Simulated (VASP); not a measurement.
Calculation: PBEsol GGA, VASP's PBE PAW potentials (set 64) (plane waves; VASP).

VASP ran on this input.

POSCAR:
```
SiC
1
    0.0000000000     2.1634000247     2.1634000247
    2.1634000247     0.0000000000     2.1634000247
    2.1634000247     2.1634000247     0.0000000000
Si C
1 1
Direct
  0.0000000000   0.0000000000   0.0000000000
  0.2500000000   0.2500000000   0.2500000000
```

**INCAR**
```
# general
SYSTEM  = SiC
PREC    = Accurate
ENCUT   = 620   # plane-wave cut-off (eV)
LREAL   = .False.   # projection in real space or not
LASPH   = .True.

# electronic loop
EDIFF   = 1E-6   # SCF stop (eV)
NELM    = 100
ALGO    = Normal   # blocked Davidson

# smearing
ISMEAR  = 0
SIGMA   = 0.05   # width (eV)

# functional
GGA     = PS

# ions
IBRION  = 2
NSW     = 40   # most ionic steps
ISIF    = 3   # ions, shape and volume
EDIFFG  = -0.02
PSTRESS = 50

# output
LWAVE   = .False.
LCHARG  = .False.
```

**KPOINTS**
```
Automatic
0
gamma
10 10 10
```

POTCAR, in this order: Si C (PBE.64 set). Program: vasp_std.

### Question
Predict the energy per atom (σ→0, without the PV term) and band gap (on the k-mesh).

### Answer

- energy per atom (σ→0): -7.955 eV/atom
- band gap (on the k-mesh): 1.21 eV

File OSZICAR:
```
...
DAV:   6    -0.159999728679E+02    0.17675E+01   -0.71516E+00   824   0.152E+01    0.401E+00
DAV:   7    -0.159238599502E+02    0.76113E-01   -0.36431E-01  1144   0.420E+00    0.179E+00
DAV:   8    -0.159093919659E+02    0.14468E-01   -0.19842E-02   800   0.122E+00    0.153E-01
DAV:   9    -0.159093747826E+02    0.17183E-04   -0.73864E-04  1192   0.219E-01    0.103E-01
DAV:  10    -0.159094128021E+02   -0.38020E-04   -0.79598E-05   960   0.716E-02    0.213E-02
DAV:  11    -0.159094127844E+02    0.17721E-07   -0.11177E-05  1016   0.211E-02    0.391E-03
DAV:  12    -0.159094129537E+02   -0.16924E-06   -0.47040E-07   488   0.547E-03
   1 F= -.15277438E+02 E0= -.15277438E+02  d E =-.152774E+02
```

The compound is SiC in the zinc blende structure. It was relaxed first under an external pressure of 5 GPa. With PSTRESS set, F and E0 in the last line of OSZICAR include the PV term, so they are enthalpies; the energy per atom above leaves it out.
